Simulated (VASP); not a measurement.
Computed with PBE GGA with D4 dispersion, VASP's PBE PAW potentials (set 64) (plane waves; VASP 6.6.1).

Input for VASP

KPOINTS:
```
k-points along high-symmetry lines
15
Line-mode
Reciprocal
  0.000000   0.000000   0.000000 ! GAMMA
  0.500000   0.000000   0.500000 ! X

  0.500000   0.000000   0.500000 ! X
  0.625000   0.250000   0.625000 ! U

  0.375000   0.375000   0.750000 ! K
  0.000000   0.000000   0.000000 ! GAMMA

  0.000000   0.000000   0.000000 ! GAMMA
  0.500000   0.500000   0.500000 ! L

  0.500000   0.500000   0.500000 ! L
  0.500000   0.250000   0.750000 ! W

  0.500000   0.250000   0.750000 ! W
  0.500000   0.000000   0.500000 ! X
```

**INCAR**
```
PREC=Accurate
IVDW=13
ENCUT=520
EDIFF=1E-7   ! SCF stop (eV)
LWAVE=.FALSE.
GGA=PE
SIGMA=0.05
ICHARG=11   ! fixed density
LCHARG=.FALSE.
ISMEAR=0   ! Gaussian
LREAL=.FALSE.
ALGO=Normal
NELM=100
SYSTEM=Al
LORBIT=11   ! lm-projected
LASPH=.TRUE.
```

POSCAR:
```
Al
1
    0.0000000000     1.9906159582     1.9906159582
    1.9906159582     0.0000000000     1.9906159582
    1.9906159582     1.9906159582     0.0000000000
Al
1
Direct
  0.0000000000   0.0000000000   0.0000000000
```

POTCAR, in this order: Al (PBE.64 set). Program: vasp_std. Read from the step before: CHGCAR.

The run wrote:

File OSZICAR:
```
       N       E                     dE             d eps       ncg     rms          rms(c)
DAV:   1    -0.108757805308E+01   -0.10876E+01   -0.78447E+02   945   0.307E+02
DAV:   2    -0.336382240117E+01   -0.22762E+01   -0.19680E+01  1175   0.295E+01
DAV:   3    -0.338550778876E+01   -0.21685E-01   -0.21624E-01  1225   0.359E+00
DAV:   4    -0.338559079178E+01   -0.83003E-04   -0.83001E-04  1275   0.211E-01
DAV:   5    -0.338559121682E+01   -0.42504E-06   -0.42465E-06  1240   0.121E-02
DAV:   6    -0.338559122266E+01   -0.58357E-08   -0.55592E-08  1315   0.120E-03
   1 F= -.37445537E+01 E0= -.37436379E+01  d E =-.183159E-02
```

File OUTCAR:
```
 val. band max:        7.5739954024   @ k =   0.5000   0.1429   0.6429

 cond. band min:       7.6174518217   @ k =   0.3214   0.3214   0.6429



 k-point     1 :       0.0000    0.0000    0.0000
  band No.  band energies     occupation
      1      -2.9718      2.00000
      2      21.3477      0.00000
      3      21.3477      0.00000
      4      21.3477      0.00000
      5      23.1857      0.00000

 k-point     2 :       0.0357    0.0000    0.0357
  band No.  band energies     occupation
      1      -2.9241      2.00000
      2      20.8506      0.00000
      3      20.8506      0.00000
      4      20.9788      0.00000
      5      23.0675      0.00000

 k-point     3 :       0.0714    0.0000    0.0714
  band No.  band energies     occupation
      1      -2.7813      2.00000
      2      19.9849      0.00000
      3      19.9849      0.00000
      4      20.1714      0.00000
      5      22.7401      0.00000

 k-point     4 :       0.1071    0.0000    0.1071
  band No.  band energies     occupation
      1      -2.5436      2.00000
      2      19.1080      0.00000
      3      19.1080      0.00000
      4      19.2530      0.00000
      5      22.2652      0.00000

 k-point     5 :       0.1429    0.0000    0.1429
  band No.  band energies     occupation
      1      -2.2116      2.00000
      2      18.2838      0.00000
      3      18.2838      0.00000
      4      18.3474      0.00000
      5      21.7009      0.00000

 k-point     6 :       0.1786    0.0000    0.1786
  band No.  band energies     occupation
      1      -1.7858      2.00000
      2      17.4986      0.00000
      3      17.5290      0.00000
      4      17.5290      0.00000
      5      20.6031      0.00000

 k-point     7 :       0.2143    0.0000    0.2143
  band No.  band energies     occupation
      1      -1.2673      2.00000
      2      16.7244      0.00000
      3      16.8500      0.00000
      4      16.8500      0.00000
...
```

The density is held fixed in this step, so its total energy and stress have no physical meaning. Al is a metal: the space between the printed "val. band max" and "cond. band min" is no band gap, but comes from the few k-points sampled along the path. The occupations are also set by filling the path's points alone, so the Fermi level should be taken from the self-consistent run on a regular mesh.

The compound is Al in the fcc structure. It was relaxed first, which changed the volume by -5 %.
